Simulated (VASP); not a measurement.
# ZnCd3O4 (Pm) in VASP: vibrations by perturbation theory with PBEsol

Aim: the vibrations by perturbation theory of ZnCd3O4 with PBEsol.

Program: VASP 6.6.1. These are calculated values, not measurements. Logs are shortened: lines on timing, memory, paths and dates and some standing lists are left out, and cuts for length are marked.

## Step 1: The cell of the first run

It takes space group Pm (No. 6, monoclinic). The conventional cell has a = 5.607 Å, b = 3.476 Å, c = 6.118 Å, α = 90.00°, β = 90.38°, γ = 90.00°. Within 2.6 Å of O (site symmetry m) lie 1 Zn at 1.97 Å and 3 Cd at 2.20 Å. O (site symmetry m) has 2 Zn at 2.03 Å and 2 Cd at 2.21 to 2.22 Å within 2.7 Å. O (site symmetry m) has 4 Cd at 2.16 to 2.19 Å within 2.9 Å. O (site symmetry m) has 1 Zn at 1.96 Å and 3 Cd at 2.16 to 2.17 Å within 2.6 Å. Within 2.6 Å of Zn (site symmetry m) lie 4 O at 1.96 to 2.03 Å. Cd (site symmetry m) has 4 O at 2.16 to 2.20 Å within 2.9 Å. Cd (site symmetry m) has 4 O at 2.16 to 2.21 Å within 2.9 Å. Cd (site symmetry m) has 4 O at 2.19 to 2.22 Å within 2.9 Å.

## Step 2: Vibrations by perturbation theory, PBEsol

Input file INCAR:

```
SYSTEM = ZnCd3O4
  PREC = Accurate
  ENCUT = 520
  EDIFF = 1E-8
  ISMEAR = 0
  SIGMA = 0.01
  LREAL = .False.
  LASPH = .True.
  NELM = 100
  ALGO = Normal
  ISIF = 2
  LWAVE = .False.
  LCHARG = .False.
  GGA = PS
  NBANDS = 46
  IBRION = 8
  NSW = 1
  KPAR = 4
```

Input file KPOINTS:

```
Automatic mesh
0
Gamma
  8 5 5
  0.5 0.5 0.5
```

Input file POSCAR:

```
ZnCd3O4
1.0
    3.4756283888      0.0000000000      0.0000000000
    0.0000000000      6.1179299412      0.0202074386
    0.0000000000      0.0186842378      5.6067598256
O Zn Cd
4 1 3
Direct
    0.0000000000      0.3599779669      0.3897557335
    0.5000000000      0.8108301530      0.3966799153
    0.5000000000      0.1621398463      0.8857309297
    1.0000000000      0.6699828152      0.8462764351
    1.0000000000      0.6663883497      0.4973910049
    0.0000000000      0.3437905886     -0.0016390025
    0.5000000000      0.8251881614      0.0028144220
    0.5000000000      0.1617021188      0.4949905621
```

Potentials or basis: VASP PAW PBE potentials, release 64 (O, Zn, Cd).

Started as:

```
$ cat potpaw_PBE.64/O/POTCAR potpaw_PBE.64/Zn/POTCAR potpaw_PBE.64/Cd/POTCAR > POTCAR
$ mpirun -np 4 vasp_std > vasp.out
```

OUTCAR:

```text
SYSTEM = ZnCd3O4
   PREC = Accurate
   ENCUT = 520
   EDIFF = 1E-8
   ISMEAR = 0
   LREAL = .False.
   LASPH = .True.
   NELM = 100
   ISIF = 2
   GGA = PS
   IBRION = 8
   NSW = 1

 ion  position               nearest neighbor table
   1  0.000  0.360  0.390-   5 1.97   6 2.20   8 2.20   8 2.20
   2  0.500  0.811  0.397-   5 2.03   5 2.03   7 2.21   8 2.22
   3  0.500  0.162  0.886-   7 2.16   6 2.16   6 2.16   8 2.19
   4  0.000  0.670  0.846-   5 1.96   6 2.16   7 2.17   7 2.17
   5  0.000  0.666  0.497-   4 1.96   1 1.97   2 2.03   2 2.03   7 3.41   7 3.41
   6  0.000  0.344  0.998-   3 2.16   3 2.16   4 2.16   1 2.20   7 3.42   7 3.42   8 3.46   8 3.46
                             8 3.50   8 3.50   7 3.62   7 3.62
   7  0.500  0.825  0.003-   3 2.16   4 2.17   4 2.17   2 2.21   5 3.41   5 3.41   6 3.42   6 3.42
                             8 3.45   8 3.50   6 3.62   6 3.62
   8  0.500  0.162  0.495-   3 2.19   1 2.20   1 2.20   2 2.22   7 3.45   6 3.46   6 3.46   7 3.50
                             6 3.50   6 3.50

  LATTYP: Found a simple monoclinic cell.
 ALAT       =     5.6067909576
 B/A-ratio  =     0.6198961964
 C/A-ratio  =     1.0911702184
 COS(beta)  =    -0.0066353616

  Lattice vectors:

 A1 = (   0.0000000000,   0.0186842378,   5.6067598256)
 A2 = (  -3.4756283888,   0.0000000000,   0.0000000000)
 A3 = (   0.0000000000,  -6.1179299412,  -0.0202074386)

Analysis of symmetry for initial positions (statically):
=====================================================================
 Subroutine PRICEL returns:
 Original cell was already a primitive cell.

 Routine SETGRP: Setting up the symmetry group for a
 simple monoclinic supercell.

 Subroutine GETGRP returns: Found  2 space group operations
 (whereof  2 operations were pure point group operations)
 out of a pool of  4 trial point group operations.

The static configuration has the point symmetry C_1h.

[... 1421 lines left out ...]
    -3.60344  0.00000  0.00000
     0.00000 -3.23379  0.49188
     0.00000  0.49222 11.46392

 INTERNAL STRAIN TENSOR FOR ION    8 for displacements in x,y,z  (eV/Angst):
          X           Y           Z          XY          YZ          ZX
  --------------------------------------------------------------------------------
  x     0.00000     0.00000     0.00000     7.69037     0.00000    -3.68305
  y     8.85509    -4.97358     0.70668     0.00000    -4.48583     0.00000
  z    -3.60344    -3.23379    11.46392     0.00000     0.49222     0.00000

 SECOND DERIVATIVES (NOT SYMMETRIZED)
 ------------------------------------
               1X          1Y          1Z          2X          2Y          2Z          3X          3Y          3Z          4X          4Y          4Z          5X          5Y          5Z          6X          6Y          6Z          7X          7Y          7Z          8X          8Y          8Z
  1X    -7.147368    0.000000    0.000000    1.003785    0.000000    0.000000    0.641386    0.000000    0.000000   -0.136240    0.000000    0.000000    0.090217    0.000000    0.000000   -0.242138    0.000000    0.000000   -0.017683    0.000000    0.000000    5.808040    0.000000    0.000000
  1Y     0.000000  -11.197160   -0.669241    0.000000    2.926992    0.082645    0.000000    0.268033   -0.388055    0.000000    0.561527    0.508104    0.000000    4.800685    1.588896    0.000000    0.452133    0.349440    0.000000   -0.677495    0.069969    0.000000    2.865285   -1.541758
  1Z     0.000000   -0.668745   -9.113922    0.000000    0.114935    0.073608    0.000000    0.396227    2.024811    0.000000    0.000544    1.414245    0.000000    1.435865    0.582341    0.000000    0.169789    4.690504    0.000000    0.017637    0.018633    0.000000   -1.466252    0.309780
  2X     1.005310    0.000000    0.000000   -6.416957    0.000000    0.000000   -0.081995    0.000000    0.000000    1.003800    0.000000    0.000000    4.788895    0.000000    0.000000   -0.016853    0.000000    0.000000   -0.165127    0.000000    0.000000   -0.117074    0.000000    0.000000
  2Y     0.000000    2.935756    0.115886    0.000000   -8.633140    0.148647    0.000000    0.517240    0.394206    0.000000    0.117335   -0.512853    0.000000    1.564802   -0.796790    0.000000   -0.593593   -0.111568    0.000000    0.398064   -0.205799    0.000000    3.693536    0.968271
  2Z     0.000000    0.081370    0.074555    0.000000    0.149892   -8.792950    0.000000   -0.341686    1.028725    0.000000   -0.064817    2.659249    0.000000   -0.692897    0.775735    0.000000    0.050535   -0.002837    0.000000   -0.105445    4.145000    0.000000    0.923048    0.112523
  3X     0.643463    0.000000    0.000000   -0.081913    0.000000    0.000000   -8.755588    0.000000    0.000000    0.783936    0.000000    0.000000    0.015822    0.000000    0.000000    7.893218    0.000000    0.000000   -0.324990    0.000000    0.000000   -0.173948    0.000000    0.000000
  3Y     0.000000    0.267669    0.398622    0.000000    0.506582   -0.340664    0.000000  -11.958119   -0.157846    0.000000    2.789823    0.045798    0.000000   -0.639798    0.020041    0.000000    2.857448    2.191389    0.000000    5.740295   -2.121477    0.000000    0.436101   -0.035861
  3Z     0.000000   -0.386757    2.026604    0.000000    0.396922    1.031046    0.000000   -0.159267   -8.859458    0.000000   -0.025392   -0.015325    0.000000   -0.031484    0.120608    0.000000    2.059897    0.519887    0.000000   -1.909984    0.285624    0.000000    0.056065    4.891015
  4X    -0.138854    0.000000    0.000000    0.999436    0.000000    0.000000    0.779027    0.000000    0.000000   -8.540744    0.000000    0.000000    0.034025    0.000000    0.000000   -0.447916    0.000000    0.000000    7.343380    0.000000    0.000000   -0.028355    0.000000    0.000000
  4Y     0.000000    0.565140   -0.000391    0.000000    0.109349   -0.061579    0.000000    2.791981   -0.027601    0.000000  -10.219066   -0.152598    0.000000    0.699024    0.107338    0.000000    5.121845   -2.402211    0.000000    1.648356    2.477885    0.000000   -0.716629    0.059157
  4Z     0.000000    0.507848    1.405767    0.000000   -0.510537    2.648184    0.000000    0.045159   -0.027662    0.000000   -0.151716  -12.308472    0.000000    0.103337    5.979108    0.000000   -2.407910    0.606985    0.000000    2.369857    1.570432    0.000000    0.043962    0.125659
  5X     0.110071    0.000000    0.000000    4.805494    0.000000    0.000000    0.033023    0.000000    0.000000    0.057345    0.000000    0.000000   -5.541972    0.000000    0.000000   -0.063902    0.000000    0.000000    0.351594    0.000000    0.000000    0.248346    0.000000    0.000000
  5Y     0.000000    4.797257    1.434083    0.000000    1.553433   -0.690558    0.000000   -0.642911   -0.031670    0.000000    0.692175    0.104860    0.000000   -9.541559   -0.620660    0.000000    0.086853    0.586575    0.000000    0.179967   -0.604238    0.000000    2.874785   -0.178391
  5Z     0.000000    1.587709    0.584241    0.000000   -0.794220    0.774813    0.000000    0.019938    0.121860    0.000000    0.106939    5.986734    0.000000   -0.620991  -10.715739    0.000000   -0.691532    1.530551    0.000000    0.616695    2.527079    0.000000   -0.224538   -0.809538
  6X    -0.233722    0.000000    0.000000   -0.011072    0.000000    0.000000    7.898405    0.000000    0.000000   -0.436657    0.000000    0.000000   -0.075221    0.000000    0.000000   -8.029340    0.000000    0.000000    0.405210    0.000000    0.000000    0.482396    0.000000    0.000000
  6Y     0.000000    0.451871    0.169817    0.000000   -0.603090    0.051068    0.000000    2.859487    2.058378    0.000000    5.121835   -2.408453    0.000000    0.090183   -0.694845    0.000000  -11.262192   -0.012751    0.000000    3.139797    0.265322    0.000000    0.202108    0.571463
  6Z     0.000000    0.347476    4.691476    0.000000   -0.111868   -0.004925    0.000000    2.191078    0.514390    0.000000   -2.405150    0.614179    0.000000    0.587535    1.530604    0.000000   -0.013490   -8.998115    0.000000    0.044709   -0.871316    0.000000   -0.640291    2.523707
  7X    -0.009017    0.000000    0.000000   -0.157667    0.000000    0.000000   -0.317768    0.000000    0.000000    7.353663    0.000000    0.000000    0.340781    0.000000    0.000000    0.406346    0.000000    0.000000   -7.525578    0.000000    0.000000   -0.090760    0.000000    0.000000
  7Y     0.000000   -0.669173    0.012613    0.000000    0.393641   -0.105079    0.000000    5.744456   -1.910072    0.000000    1.649361    2.368315    0.000000    0.192303    0.616591    0.000000    3.144196    0.044924    0.000000  -10.684155   -0.486150    0.000000    0.229371   -0.541142
  7Z     0.000000    0.068646    0.016929    0.000000   -0.206663    4.143167    0.000000   -2.121121    0.278609    0.000000    2.476380    1.576664    0.000000   -0.606617    2.526869    0.000000    0.265974   -0.870805    0.000000   -0.486137   -9.190938    0.000000    0.609539    1.519505
  8X     5.812321    0.000000    0.000000   -0.113338    0.000000    0.000000   -0.170160    0.000000    0.000000   -0.020937    0.000000    0.000000    0.234028    0.000000    0.000000    0.479874    0.000000    0.000000   -0.093826    0.000000    0.000000   -6.127963    0.000000    0.000000
  8Y     0.000000    2.877941   -1.465338    0.000000    3.691923    0.924149    0.000000    0.446001    0.055070    0.000000   -0.709209    0.042492    0.000000    2.890629   -0.223072    0.000000    0.209085   -0.637416    0.000000    0.233073    0.610173    0.000000   -9.639444    0.693941
  8Z     0.000000   -1.541562    0.307980    0.000000    0.971157    0.107438    0.000000   -0.037898    4.888499    0.000000    0.058861    0.135120    0.000000   -0.178238   -0.812252    0.000000    0.574758    2.524812    0.000000   -0.541063    1.521924    0.000000    0.693985   -8.673522

 Eigenvectors and eigenvalues of the dynamical matrix
 ----------------------------------------------------

   1 f  =   15.125435 THz    95.035911 2PiTHz  504.530205 cm-1    62.553745 meV
             X         Y         Z           dx          dy          dz
      0.000000  2.209602  2.192541    -0.000000   -0.312256   -0.261758
      1.737814  4.968014  2.240474     0.000000    0.211319   -0.343066
      1.737814  1.008509  4.969357     0.000000   -0.123692    0.111309
      0.000000  4.114720  4.758407    -0.000000    0.118581    0.775037
      0.000000  4.086211  2.802218    -0.000000    0.039532   -0.143171
      0.000000  2.121940  5.604517    -0.000000    0.048487    0.041779
      1.737814  5.048496  0.032455     0.000000   -0.040967   -0.002841
      1.737814  0.998531  2.778561     0.000000    0.002685   -0.036684
[... 243 lines left out ...]
  24 f/i=    0.025428 THz     0.159769 2PiTHz    0.848189 cm-1     0.105162 meV
             X         Y         Z           dx          dy          dz
      0.000000  2.209602  2.192541    -0.186151    0.000000   -0.000000
      1.737814  4.968014  2.240474    -0.182829    0.000000   -0.000000
      1.737814  1.008509  4.969357    -0.186835    0.000000   -0.000000
      0.000000  4.114720  4.758407    -0.185486    0.000000   -0.000000
      0.000000  4.086211  2.802218    -0.366478    0.000000   -0.000000
      0.000000  2.121940  5.604517    -0.494595    0.000000   -0.000000
      1.737814  5.048496  0.032455    -0.490371    0.000000   -0.000000
      1.737814  0.998531  2.778561    -0.493168    0.000000   -0.000000

--------------------------------------------------------------------------------------------------------

 ELASTIC MODULI CONTR FROM IONIC RELAXATION (kBar)
 Direction    XX          YY          ZZ          XY          YZ          ZX
 --------------------------------------------------------------------------------
 XX        -684.7273    220.4997    385.2298     -0.0000    -77.5178     -0.0000
 YY         220.4997   -710.2353    412.9778      0.0000     88.7293     -0.0000
 ZZ         385.2298    412.9778   -927.2428      0.0000     -3.0085      0.0000
 XY          -0.0000      0.0000      0.0000   -517.6159     -0.0000    -73.7321
 YZ         -77.5178     88.7293     -3.0085     -0.0000   -213.8524      0.0000
 ZX          -0.0000     -0.0000      0.0000    -73.7321      0.0000   -193.2091
 --------------------------------------------------------------------------------
```

Wall time 31 min (4 MPI ranks of Intel Xeon 6975P-C (Granite Rapids), shared host); peak memory 1.1 GiB.

What came out:

| Quantity | Value |
| --- | --- |
| Highest phonon frequency at Γ, LO-TO splitting left out | 505 cm⁻¹ |

Phonon frequencies in cm⁻¹ (negative: imaginary):
| q point | frequencies |
| --- | --- |
| (0.000, 0.000, 0.000) | -1 0 0 44 54 55 82 95 108 170 198 206 332 342 357 373 386 392 401 428 436 477 495 505 |

Caveat: the cell stands under pressure or tension, which shifts response properties.
